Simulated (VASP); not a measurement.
These are PBEsol GGA, VASP's PBE PAW potentials (set 64) (plane waves; VASP) values and carry that method's errors.

VASP input:

File POSCAR:
```
TaS2
22.027710
  0.1511198935  -0.0000000091   0.0000000000
 -0.0755599336   0.1308736715   0.0000000000
  0.0000000000   0.0000000000   1.0000000063
Ta S
1 2
direct
  0.0000000000   0.0000000000   0.5000000000
  0.3333330000   0.6666670000   0.5696358783
  0.6666670000   0.3333330000   0.4303641217
```

KPOINTS:
```
Automatic mesh
0
Gamma
12 12 1
0 0 0
```

**INCAR**
```
LEFG=T
GGA=PS   # PBEsol
ISMEAR=-5   # tetrahedra, Bloechl
LASPH=T   # aspherical one-centre terms
EDIFF=1E-7   # SCF stop (eV)
LREAL=F
ALGO=Normal   # blocked Davidson
NEDOS=601
ENCUT=400   # plane-wave cut-off (eV)
NELM=100   # most electronic steps
SYSTEM=TaS2
LWAVE=F
ISIF=2   # forces and stress, cell fixed
LMAXMIX=6   # l cut-off of mixed one-centre charges
PREC=Accurate
LORBIT=11   # lm-projected
LCHARG=T
```

POTCAR, in this order: Ta_pv S (PBE.64 set). Program: vasp_std.

The cell holds a wide vacuum, so values per volume refer to the whole cell. For a metal the tetrahedron method with Blöchl corrections gives inexact stress and forces. Unless said otherwise, spin-orbit coupling is left out, though it shifts the bands of the heavy elements here.

**Question.** Estimate the energy per atom (σ→0), band gap (on the k-mesh).

**Answer.** 
```yaml
energy per atom (σ→0): -8.171 eV/atom
band gap (on the k-mesh): none (metal, semimetal or under 0.01 eV)
```

OSZICAR:
```
...
DAV:  18    -0.245136724023E+02   -0.29883E-04   -0.10998E-06   714   0.434E-03    0.164E-03
DAV:  19    -0.245136783246E+02   -0.59223E-05   -0.17524E-07   579   0.147E-03    0.232E-04
DAV:  20    -0.245136815599E+02   -0.32353E-05   -0.10966E-07   558   0.105E-03    0.308E-04
DAV:  21    -0.245136824110E+02   -0.85111E-06   -0.32801E-08   572   0.561E-04    0.204E-04
DAV:  22    -0.245136825695E+02   -0.15848E-06   -0.37947E-09   530   0.220E-04    0.191E-04
DAV:  23    -0.245136828101E+02   -0.24055E-06   -0.46222E-09   495   0.192E-04    0.111E-04
DAV:  24    -0.245136828625E+02   -0.52432E-07   -0.20393E-10   467   0.743E-05
   1 F= -.24513683E+02 E0= -.24513683E+02  d E =0.000000E+00
```

The cell is a single 1T (CdI2-type) layer of TaS2 with vacuum, built from a generated structure and run without spin polarisation. It is undistorted: the charge-density wave of real 1T-TaS2, which goes with a gap at low temperature, needs a larger cell, so the metallic result holds for this small cell only.
